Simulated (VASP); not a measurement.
VASP runs on BN (wurtzite) share one base input (PBE GGA, plane waves, VASP's PBE PAW potentials (set 64)) and change the settings named in each case.

**POSCAR**
```
BN
1
    1.2750000000    -2.2083650000     0.0000000000
    1.2750000000     2.2083650000     0.0000000000
    0.0000000000     0.0000000000     4.2200000000
B N
2 2
Direct
  0.6666670000   0.3333330000   0.5000000000
  0.3333330000   0.6666670000   0.0000000000
  0.6666670000   0.3333330000   0.8750000000
  0.3333330000   0.6666670000   0.3750000000
```

**INCAR**
```
! general
SYSTEM = BN
PREC   = Accurate
ENCUT  = 700
LREAL  = .FALSE.   ! projection in real space or not
LASPH  = .TRUE.

! electronic loop
EDIFF  = 1E-7   ! SCF stop (eV)
NELM   = 100   ! most electronic steps
ALGO   = Normal

! smearing
ISMEAR = 0
SIGMA  = 0.05

! functional
GGA    = PE

! ions
ISIF   = 2

! output
LWAVE  = .FALSE.
LCHARG = .FALSE.
```

### KPOINTS
```
K-points
0
Gamma
  8 8 4
0 0 0
```

POTCAR, in this order: B N (PBE.64 set). Program: vasp_std.

```
change                                       electronic steps
-------------------------------------------  ----------------
base run                                                   14
LOPTICS = .TRUE., NBANDS = 9, NEDOS = 601                  13
LOPTICS = .TRUE., NBANDS = 10, NEDOS = 601                 14
LOPTICS = .TRUE., NBANDS = 12, NEDOS = 601                 14
LOPTICS = .TRUE., NBANDS = 16, NEDOS = 601                 14
LOPTICS = .TRUE., NBANDS = 24, NEDOS = 601                 13
LOPTICS = .TRUE., NBANDS = 40, NEDOS = 601                 13
LOPTICS = .TRUE., NBANDS = 72, NEDOS = 601                 13
LOPTICS = .TRUE., NBANDS = 136, NEDOS = 601                12
```

The compound is BN in the wurtzite structure, a metastable high-pressure form. The cell was not relaxed at this level.
